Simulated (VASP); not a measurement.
# SbTeI (a cell with a defect) in VASP: further runs

One crystal, SbTeI (a cell with a defect), is run at these levels: PBE; tasks: single point.

Everything below comes from runs of VASP 6.6.1. Logs are shortened: lines on timing, memory, paths and dates and some standing lists are left out, and cuts for length are marked.

**1. The crystal as given**

The cell holds a defect, 12 atoms: a = 8.941 Å, b = 4.267 Å, c = 10.668 Å, α = 89.27°, β = 93.56°, γ = 90.65°.

The cell was built by a generator and needn't be a form met in nature.

**2. Single point, PBE**

INCAR reads:

```
ALGO = Fast
EDIFF = 1E-6
ENCUT = 520
GGA = PE
ISIF = 2
ISMEAR = 0
LASPH = True
LCHARG = False
LREAL = False
LWAVE = False
NBANDS = 48
NELM = 100
PREC = Accurate
SIGMA = 0.1
```

KPOINTS reads:

```
k-points
0
Gamma
  2 4 2
```

POSCAR reads:

```
SbTeI
1.0
    8.9365770000     -0.0502010000     -0.2774180000
   -0.0238190000      4.2663920000      0.0267740000
   -0.3320850000      0.0675480000     10.6625860000
Sb I Te
4 4 4
Direct
    0.1180044416      0.3349571368      0.1308623831
    0.4254720375      0.7617381536      0.6553496332
    0.8904146276      0.8043449273      0.8855027771
    0.4964179782      0.2642000804      0.8287080254
    0.5917849760      0.2054314334      0.3789627191
    0.9640988390      0.8158278575      0.3522721783
    0.0279351426      0.1574948665      0.6932778731
    0.4908205385      0.7183142327      0.2130719796
    0.8202112199      0.2849476994      0.0731455921
    0.6619841422      0.6901984173      0.5264146938
    0.3239857334      0.2308442028      0.4602585950
    0.1695116831      0.8249106570      0.9914198520
```

Potentials or basis: VASP PAW PBE potentials, release 64 (Sb, I, Te).

Run with:

```sh
cat potpaw_PBE.64/Sb/POTCAR potpaw_PBE.64/I/POTCAR potpaw_PBE.64/Te/POTCAR > POTCAR
mpirun -np 1 vasp_std > vasp.out
```

OUTCAR:

```text
EDIFF = 1E-6
   ENCUT = 520
   GGA = PE
   ISIF = 2
   ISMEAR = 0
   LASPH = True
   LREAL = False
   NELM = 100
   PREC = Accurate

 ion  position               nearest neighbor table
   1  0.118  0.335  0.131-  12 2.60   9 2.70  12 2.71   6 3.50   6 3.55   3 3.78
   2  0.425  0.762  0.655-  10 2.62   4 2.85   4 2.89  11 2.98  11 3.18
   3  0.890  0.804  0.886-  12 2.68   7 2.86   9 2.98   9 3.05   1 3.78
   4  0.496  0.264  0.829-   2 2.85   2 2.89
   5  0.592  0.205  0.379-  11 2.60  10 2.66  10 2.74   8 2.85   8 2.91
   6  0.964  0.816  0.352-  10 3.41   1 3.50   1 3.55
   7  0.028  0.157  0.693-   3 2.86
   8  0.491  0.718  0.213-   5 2.85   5 2.91  10 3.59
   9  0.820  0.285  0.073-   1 2.70   3 2.98   3 3.05
  10  0.662  0.690  0.526-   2 2.62   5 2.66   5 2.74   6 3.41   8 3.59  11 3.62
  11  0.324  0.231  0.460-   5 2.60   2 2.98   2 3.18  10 3.62
  12  0.170  0.825  0.991-   1 2.60   3 2.68   1 2.71

  LATTYP: Found a triclinic cell.
 ALAT       =     9.8628770716
 B/A-ratio  =     1.3674137828
 C/A-ratio  =     0.4325859957
 COS(alpha) =     0.0025566194
 COS(beta)  =     0.4222613499
 COS(gamma) =     0.5575220121

  Lattice vectors:

 A1 = (  -8.9127580000,  -4.2161910000,   0.2506440000)
 A2 = (  -8.6044920000,  -0.0173470000, -10.3851680000)
 A3 = (   0.0238190000,  -4.2663920000,  -0.0267740000)

Analysis of symmetry for initial positions (statically):
=====================================================================
 Subroutine PRICEL returns:
 Original cell was already a primitive cell.

 Routine SETGRP: Setting up the symmetry group for a
 triclinic supercell.

 Subroutine GETGRP returns: Found  1 space group operations
 (whereof  1 operations were pure point group operations)
 out of a pool of  2 trial point group operations.

The static configuration has the point symmetry C_1 .

Analysis of symmetry for dynamics (positions and initial velocities):
=====================================================================
 Subroutine PRICEL returns:
 Original cell was already a primitive cell.

 Routine SETGRP: Setting up the symmetry group for a
 triclinic supercell.

 Subroutine GETGRP returns: Found  1 space group operations
 (whereof  1 operations were pure point group operations)
 out of a pool of  2 trial point group operations.

The dynamic configuration has the point symmetry C_1 .

[... 116 lines left out ...]
   NELECT =      72.0000    total number of electrons
   NUPDOWN=      -1.0000    fix difference up-down
   EMIN   =  10.00;   EMAX   =-10.00  energy-range for DOS
   EFERMI =   0.00;   METHOD = LEGACY
   ISMEAR =     0;   SIGMA  =   0.10  broadening in eV -4-tet -1-fermi 0-gaus
   EFERMI_NEDOS =   21; number of points for ismear=-14 and -15
   IALGO  =     68    algorithm
   IMIX   =      4    mixing-type and parameters
     AMIX     =   0.40;   BMIX     =  1.00
     AMIX_MAG =   1.60;   BMIX_MAG =  1.00
  volume/ion in A,a.u.               =      33.84       228.38
  Fermi-wavevector in a.u.,A,eV,Ry     =   0.919682  1.737946 11.508002  0.845814
  Thomas-Fermi vector in A             =   2.044903
   LORBIT       =      0    0 simple, 1 ext, 2 COOP (PROOUT), +10 PAW based schemes
   GGA     = PE    functional components
   LHFCALC =     F    Hartree Fock is set to
   AEXX    =    0.0000 exact exchange contribution
   IVDW    =     0    specifies the selected vdW correction
   LEPSILON=     F    determine dielectric tensor
   LRPA    =     F    only Hartree local field effects (RPA)
 non-spin polarized calculation
 RMM-DIIS sequential band-by-band and
 Gauss-broadening in eV      SIGMA  =   0.10
  energy-cutoff  :      520.00
  volume of cell :      406.11
 maximum number of plane-waves:     10976
 NGX is ok and might be reduce to    70
   NGX = 33   NGY = 15   NGZ = 39

 number of electron      72.0000002 magnetization

 Free energy of the ion-electron system (eV)
  ---------------------------------------------------
  ext. energy  EPLUGINS =         0.00000000
  ---------------------------------------------------
  free energy    TOTEN  =       -29.69229780 eV

  energy without entropy =      -29.65448829  energy(sigma->0) =      -29.67339304

 E-fermi :   5.9785     XC(G=0):  -8.9531

 val. band max:        5.9552568251   @ k =  -0.0000   0.0000   0.5000
 cond. band min:       5.9864614067   @ k =   0.5000  -0.0000   0.5000
 fundamental gap:      0.0312045817
 Fermi energy:         5.9785390758

 k-point     1 :       0.0000    0.0000    0.0000
  band No.  band energies     occupation
      1     -11.2477      2.00000
      2      -8.3025      2.00000
      3      -7.5357      2.00000
      4      -6.8668      2.00000
      5      -6.4138      2.00000
      6      -6.1280      2.00000
[... 601 lines left out ...]
     47       9.3722      0.00000
     48       9.8825      0.00000

------------------------ aborting loop because EDIFF is reached ----------------------------------------

  FORCE on cell =-STRESS in cart. coord.  units (eV):
  Direction    XX          YY          ZZ          XY          YZ          ZX
  --------------------------------------------------------------------------------------
  -------------------------------------------------------------------------------------
  Total       22.5663122     28.3144782     24.3365960      0.9764325     -4.6448989      2.9759275
  in kB       89.0280218    111.7055353     96.0120991      3.8521960    -18.3249332     11.7405512
  external PRESSURE =      98.9152187 kB  Pullay stress =       0.0000000 kB

 VOLUME and BASIS-vectors are now :
 -----------------------------------------------------------------------------
  energy-cutoff  :      520.00
  volume of cell :      406.11
      direct lattice vectors                 reciprocal lattice vectors
     8.936577000 -0.050201000 -0.277418000     0.112011235  0.000603483  0.003484754
    -0.023819000  4.266392000  0.026774000     0.001271903  0.234406260 -0.001445362
    -0.332085000  0.067548000 10.662586000     0.002911102 -0.000572898  0.093880174

 POSITION                                       TOTAL-FORCE (eV/Angst)
 -----------------------------------------------------------------------------------
      1.00312      1.43197      1.37156         0.441092     -0.633165      3.863795
      3.56649      3.27278      6.89008        -2.045172      0.277231      1.480647
      7.64404      3.44676      9.21627        -2.514910     -0.205398     -0.520141
      4.15478      1.15824      8.70553         0.683742     -0.341620      0.523758
      5.15779      0.87234      3.88205         1.535458     -0.369614     -0.984905
      8.47933      3.45604      3.51052         0.138873     -0.254667     -0.248192
      0.01567      0.71736      7.38860         0.300362      0.833982     -0.674971
      4.29839      3.05436      2.15497        -0.900696      0.266237     -2.913424
      7.29880      1.17946      0.56001        -1.305731     -0.160319     -0.695100
      5.72462      2.94698      5.44777         3.688466      0.191159      2.467498
      2.73698      0.99970      4.82385        -2.801943     -0.042612      0.077965
      1.16597      3.57785     10.54616         2.780459      0.438786     -2.376930
 -----------------------------------------------------------------------------------
    total drift:                                0.000385     -0.000557     -0.000328

  FREE ENERGIE OF THE ION-ELECTRON SYSTEM (eV)
  ---------------------------------------------------
  free  energy   TOTEN  =       -29.6922977966 eV

  energy  without entropy=      -29.6544882883  energy(sigma->0) =      -29.67339304
```

stdout:

```text
POSCAR found type information on POSCAR SbI Te
 POSCAR found :  3 types and      12 ions
 scaLAPACK will be used
 LDA part: xc-table for (Slater+PW92), standard interpolation
 POSCAR, INCAR and KPOINTS ok, starting setup
 FFT: planning ... GRIDC
 FFT: planning ... GRID_SOFT
 FFT: planning ... GRID
 WAVECAR not read
 entering main loop
```

Run time: 4 min. Hardware: 1 thread of Intel Xeon 6975P-C (Granite Rapids), shared host; peak memory 0.53 GiB.

Results:

| Quantity | Value |
| --- | --- |
| Free energy | -29.6923 eV |
| Pressure | 9.9 GPa |
| Largest force | 4.442 eV/Å |
| Band gap on the k mesh | none (metal or under the smearing width) |

Forces in eV/Å, atoms in the order of the input:
```
Sb   0.441 -0.633  3.864
Sb  -2.045  0.277  1.481
Sb  -2.515 -0.205 -0.520
Sb   0.684 -0.342  0.524
I    1.535 -0.370 -0.985
I    0.139 -0.255 -0.248
I    0.300  0.834 -0.675
I   -0.901  0.266 -2.913
Te  -1.306 -0.160 -0.695
Te   3.688  0.191  2.467
Te  -2.802 -0.043  0.078
Te   2.780  0.439 -2.377
```

Caveat: the k mesh is coarse (spacing up to 0.37 Å⁻¹), so the values aren't converged.

**3. Single point, PBE**

INCAR reads:

```
PREC = Accurate
ENCUT = 520
EDIFF = 1E-6
ISMEAR = 0
SIGMA = 0.1
LREAL = False
LASPH = True
NELM = 100
ALGO = Fast
ISIF = 2
LWAVE = False
LCHARG = False
GGA = PE
NBANDS = 48
```

KPOINTS reads:

```
Automatic mesh
0
Gamma
  2 4 2
```

POSCAR reads:

```
SbTeI
1.0
    8.9365770000     -0.0502010000     -0.2774180000
   -0.0238190000      4.2663920000      0.0267740000
   -0.3320850000      0.0675480000     10.6625860000
Sb I Te
4 4 4
Direct
    0.1221470762      0.3301612731      0.1387826611
    0.4233957381      0.7628792293      0.6561711456
    0.8824203502      0.8056679162      0.8854034411
    0.4956839491      0.2690916706      0.8270752507
    0.5983863757      0.2027002108      0.3765475895
    0.9654416017      0.8168068760      0.3514361986
    0.0297493704      0.1617954232      0.6903646170
    0.4866912750      0.7216209111      0.2066783088
    0.8152049746      0.2841180484      0.0725134181
    0.6696540208      0.6923741703      0.5302108188
    0.3125055483      0.2262811102      0.4645018773
    0.1790868606      0.8198619383      0.9898135345
```

Potentials or basis: VASP PAW PBE potentials, release 64 (Sb, I, Te).

Run with:

```sh
cat potpaw_PBE.64/Sb/POTCAR potpaw_PBE.64/I/POTCAR potpaw_PBE.64/Te/POTCAR > POTCAR
mpirun -np 1 vasp_std > vasp.out
```

OUTCAR:

```text
PREC = Accurate
   ENCUT = 520
   EDIFF = 1E-6
   ISMEAR = 0
   LREAL = False
   LASPH = True
   NELM = 100
   ISIF = 2
   GGA = PE

 ion  position               nearest neighbor table
   1  0.122  0.330  0.139-  12 2.67  12 2.78   9 2.80   6 3.46   6 3.48
   2  0.423  0.763  0.656-  10 2.67   4 2.82   4 2.89  11 2.96  11 3.20
   3  0.882  0.806  0.885-  12 2.81   7 2.93   9 2.97   9 3.05
   4  0.496  0.269  0.827-   2 2.82   2 2.89
   5  0.598  0.203  0.377-  10 2.72  10 2.76  11 2.78   8 2.88   8 2.98
   6  0.965  0.817  0.351-  10 3.39   1 3.46   1 3.48
   7  0.030  0.162  0.690-   3 2.93  11 3.61
[... 834 lines left out ...]
 -----------------------------------------------------------------------------
  energy-cutoff  :      520.00
  volume of cell :      406.11
      direct lattice vectors                 reciprocal lattice vectors
     8.936577000 -0.050201000 -0.277418000     0.112011235  0.000603483  0.003484754
    -0.023819000  4.266392000  0.026774000     0.001271903  0.234406260 -0.001445362
    -0.332085000  0.067548000 10.662586000     0.002911102 -0.000572898  0.093880174

 POSITION                                       TOTAL-FORCE (eV/Angst)
 -----------------------------------------------------------------------------------
      1.03763      1.41184      1.45474        -0.053867     -0.555186      2.767121
      3.54763      3.27781      6.89945        -1.573300      0.293412      0.706755
      7.57260      3.45280      9.21746        -1.313222     -0.070035     -0.148186
      4.14865      1.17903      8.68845         0.757026     -0.442916      0.716848
      5.21765      0.86019      3.85440         0.706247      0.087187     -0.630754
      8.49158      3.46009      3.50126         0.216941     -0.289993     -0.256645
      0.03274      0.73542      7.35715         0.222848      0.667731     -0.461265
      4.26353      3.06825      2.08803        -0.669176      0.094703     -2.098176
      7.25429      1.17613      0.55463        -0.505367     -0.107602     -0.649086
      5.79185      2.95614      5.48618         2.634526     -0.089985      2.164113
      2.63309      0.98109      4.87216        -1.714169      0.038401     -0.083296
      1.25219      3.55572     10.52624         1.291514      0.374283     -2.027429
 -----------------------------------------------------------------------------------
    total drift:                                0.000171     -0.000721     -0.000738

  FREE ENERGIE OF THE ION-ELECTRON SYSTEM (eV)
  ---------------------------------------------------
  free  energy   TOTEN  =       -31.2349512866 eV

  energy  without entropy=      -31.1958434524  energy(sigma->0) =      -31.21539737
```

OSZICAR:

```text
N       E                     dE             d eps       ncg     rms          rms(c)
DAV:   1     0.415642481112E+03    0.41564E+03   -0.25863E+04  1152   0.122E+03
DAV:   2     0.959067011577E+01   -0.40605E+03   -0.39387E+03  1424   0.188E+02
DAV:   3    -0.312096705736E+02   -0.40800E+02   -0.40005E+02  1416   0.657E+01
DAV:   4    -0.323949915160E+02   -0.11853E+01   -0.11797E+01  1440   0.122E+01
DAV:   5    -0.324188148686E+02   -0.23823E-01   -0.23819E-01  1504   0.205E+00    0.216E+01
RMM:   6    -0.313202047219E+02    0.10986E+01   -0.22083E+00  1176   0.312E+00    0.158E+01
RMM:   7    -0.313157086297E+02    0.44961E-02   -0.45921E-01  1175   0.187E+00    0.543E+00
RMM:   8    -0.312413982599E+02    0.74310E-01   -0.17971E-01  1275   0.120E+00    0.787E-01
RMM:   9    -0.312345276138E+02    0.68706E-02   -0.24835E-02  1283   0.590E-01    0.384E-01
RMM:  10    -0.312349356762E+02   -0.40806E-03   -0.64538E-03  1359   0.296E-01    0.152E-01
RMM:  11    -0.312349434845E+02   -0.78083E-05   -0.12388E-03  1371   0.134E-01    0.566E-02
RMM:  12    -0.312349511407E+02   -0.76563E-05   -0.25232E-04  1423   0.652E-02    0.330E-02
RMM:  13    -0.312349530107E+02   -0.18699E-05   -0.54267E-05  1473   0.297E-02    0.192E-02
RMM:  14    -0.312349515589E+02    0.14518E-05   -0.91605E-06  1231   0.120E-02    0.754E-03
RMM:  15    -0.312349512866E+02    0.27226E-06   -0.26429E-06   940   0.657E-03
   1 F= -.31234951E+02 E0= -.31215397E+02  d E =-.391078E-01
```

Run time: 2.9 min. Hardware: 1 thread of Intel Xeon 6975P-C (Granite Rapids), shared host; peak memory 0.54 GiB.

Results:

| Property | Result |
| --- | --- |
| Free energy | -31.2350 eV |
| Pressure | 7.2 GPa |
| Largest force | 3.411 eV/Å |
| Band gap on the k mesh | none (metal or under the smearing width) |

Forces in eV/Å, atoms in the order of the input:
```
Sb  -0.054 -0.555  2.767
Sb  -1.573  0.293  0.707
Sb  -1.313 -0.070 -0.148
Sb   0.757 -0.443  0.717
I    0.706  0.087 -0.631
I    0.217 -0.290 -0.257
I    0.223  0.668 -0.461
I   -0.669  0.095 -2.098
Te  -0.505 -0.108 -0.649
Te   2.635 -0.090  2.164
Te  -1.714  0.038 -0.083
Te   1.292  0.374 -2.027
```

Levels at points of the mesh, in eV from the Fermi level:
```csv
k point,band 33,band 34,band 35,band 36,band 37,band 38,band 39,band 40
"(0.00, 0.00, 0.00)",-1.21,-1.02,-0.72,-0.37,-0.03,0.15,0.49,0.63
"(0.50, 0.00, 0.00)",-0.98,-0.79,-0.71,-0.22,0.06,0.10,0.27,0.51
"(0.00, 0.50, 0.00)",-1.47,-0.88,-0.50,-0.43,0.22,1.00,1.13,1.45
"(0.50, 0.50, 0.00)",-1.57,-0.89,-0.76,-0.25,0.29,0.89,1.10,1.50
"(0.00, 0.00, 0.50)",-1.02,-0.81,-0.71,-0.43,-0.05,0.14,0.35,0.44
"(0.50, 0.00, 0.50)",-0.99,-0.72,-0.67,-0.38,-0.25,-0.04,0.42,0.49
"(0.00, 0.50, 0.50)",-1.50,-0.60,-0.47,-0.10,0.05,0.73,0.80,1.23
"(0.50, 0.50, 0.50)",-1.42,-0.84,-0.55,-0.51,0.47,0.66,1.05,1.27
```

Caveat: the k mesh is coarse (spacing up to 0.37 Å⁻¹), so the values aren't converged.

**4. Single point, PBE**

INCAR reads:

```
ALGO     = Fast           # electronic algorithm
EDIFF    = 1E-6           # SCF threshold, eV
ENCUT    = 520            # plane-wave cutoff, eV
GGA      = PE             # functional
ISIF     = 2              # what is computed and relaxed
ISMEAR   = 0              # smearing method
LASPH    = True           # aspherical terms in the spheres
LCHARG   = False          # write CHGCAR
LREAL    = False          # projectors in reciprocal space
LWAVE    = False          # write WAVECAR
NBANDS   = 48             # bands
NELM     = 100            # most SCF steps
PREC     = Accurate       # precision mode
SIGMA    = 0.1            # smearing width, eV
```

KPOINTS reads:

```
k-points
0
Gamma
  2 4 2
```

POSCAR reads:

```
SbTeI
1.0
    8.9365770000     -0.0502010000     -0.2774180000
   -0.0238190000      4.2663920000      0.0267740000
   -0.3320850000      0.0675480000     10.6625860000
Sb I Te
4 4 4
Direct
    0.1257603122      0.3243497221      0.1489197869
    0.4194034060      0.7646777970      0.6576839400
    0.8735842106      0.8065587353      0.8850900880
    0.4961836413      0.2719482710      0.8265527828
    0.6050979746      0.2005998241      0.3737644142
    0.9668875160      0.8167871236      0.3504274050
    0.0315997952      0.1675065382      0.6873154910
    0.4821087884      0.7247923252      0.1986463759
    0.8101847657      0.2830732781      0.0711866552
    0.6799704147      0.6940254439      0.5361608521
    0.3001820214      0.2224418313      0.4679988737
    0.1890346894      0.8166226151      0.9861659612
```

Run with:

```sh
cat potpaw_PBE.64/Sb/POTCAR potpaw_PBE.64/I/POTCAR potpaw_PBE.64/Te/POTCAR > POTCAR
mpirun -np 1 vasp_std > vasp.out
```

It took 2.8 min on 1 thread of Intel Xeon 6975P-C (Granite Rapids), shared host; peak memory 0.5 GiB.

It converged, with:

- Free energy: -32.4159 eV
- Pressure: 4.8 GPa
- Largest force: 2.344 eV/Å
- Band gap on the k mesh: none (metal or under the smearing width)

Forces on the atoms (eV/Å):
```
Sb  -0.292 -0.336  1.445
Sb  -0.994  0.241 -0.112
Sb  -0.442  0.003 -0.001
Sb   0.770 -0.467  0.804
I    0.418  0.369 -0.352
I    0.271 -0.365 -0.293
I    0.102  0.526 -0.240
I   -0.376  0.028 -1.298
Te   0.105 -0.067 -0.512
Te   1.444 -0.270  1.827
Te  -1.106  0.124  0.013
Te   0.101  0.214 -1.280
```

Stress tensor (GPa, compression positive):
```
 3.47  0.10  1.18
 0.10  5.47 -1.67
 1.18 -1.67  5.42
```

Levels at points of the mesh, in eV from the Fermi level:
```csv
k point,band 32,band 33,band 34,band 35,band 36,band 37,band 38,band 39,band 40,band 41
"(0.00, 0.00, 0.00)",-1.37,-1.19,-1.11,-0.63,-0.37,0.01,0.16,0.40,0.76,1.12
"(0.50, 0.00, 0.00)",-1.14,-0.83,-0.78,-0.60,-0.19,0.06,0.13,0.35,0.57,1.06
"(0.00, 0.50, 0.00)",-1.77,-1.53,-0.84,-0.51,-0.43,0.10,0.82,0.98,1.47,1.49
"(0.50, 0.50, 0.00)",-1.71,-1.57,-0.92,-0.73,-0.22,0.15,0.69,0.91,1.41,1.63
"(0.00, 0.00, 0.50)",-1.26,-1.02,-0.73,-0.61,-0.39,-0.04,0.20,0.26,0.47,1.17
"(0.50, 0.00, 0.50)",-1.30,-1.00,-0.72,-0.57,-0.45,-0.24,0.05,0.38,0.67,1.18
"(0.00, 0.50, 0.50)",-1.60,-1.47,-0.60,-0.50,-0.10,0.00,0.55,0.58,1.24,1.29
"(0.50, 0.50, 0.50)",-1.56,-1.45,-0.80,-0.62,-0.50,0.34,0.54,0.93,1.37,1.66
```

Caveat: the k mesh is coarse (spacing up to 0.37 Å⁻¹), so the values aren't converged. The run has no spin-orbit coupling, so splittings on I, Sb, Te are missing.
